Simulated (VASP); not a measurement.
A (110) film of ZnS (zinc blende) is held to a substrate: the a axis is strained and b keeps its length, while the normal axis and the ions relax (no surfaces; a periodic cell). The unstrained cell:

```
CELL_PARAMETERS angstrom
      5.34972     0.00000     0.00000
      0.00000     3.78861     0.00000
      0.00000     0.00000     3.78861
ATOMIC_POSITIONS crystal
  Zn 0.00000 0.00000 0.00000
  Zn 0.50000 0.50000 0.50000
  S  0.25000 0.00000 0.50000
  S  0.75000 0.50000 0.00000
```

Computed with PBEsol GGA, VASP's PBE PAW potentials (set 64) (plane waves; VASP). The films relaxed at 500 eV, and energies and bands are at 400 eV on a 4×6×6 Γ-centred mesh. All strains count from the bulk cell relaxed at the lower cut-off, which is slightly too small for the films' cut-off: the normal strain is therefore shifted upwards and wouldn't vanish at zero strain along a, and the energies lean towards tension. This offset is numerical, not elastic. Gaps come from mesh and path in this cell's own zone, into which the crystal's zone is folded, and 0.00 means none. mBJ runs use the same cells.

```
strain along a (%)  strain along the normal (%)  E over the lowest row (meV/atom)  gap, PBEsol (eV)  gap, mBJ (eV)
------------------  ---------------------------  --------------------------------  ----------------  -------------
-2                                            …                                 …                 …              …
-1                                            …                                 …                 …              …
+1                                        -0.26                               0.0              2.04           3.76
+2                                        -0.70                               1.1              1.99           3.71
```

**Question.** Fill in the missing entries.

**Answer.** 
- -1, strain along the normal (%): +0.66
- -1, E over the lowest row (meV/atom): 0.4
- -1, gap, PBEsol (eV): 2.07
- -1, gap, mBJ (eV): 3.78
- -2, strain along the normal (%): +1.19
- -2, E over the lowest row (meV/atom): 1.9
- -2, gap, PBEsol (eV): 2.07
- -2, gap, mBJ (eV): 3.77

Runs of the series that failed, ran out of time, didn't relax or are held back are left out.

The compound is ZnS in the zinc blende structure.
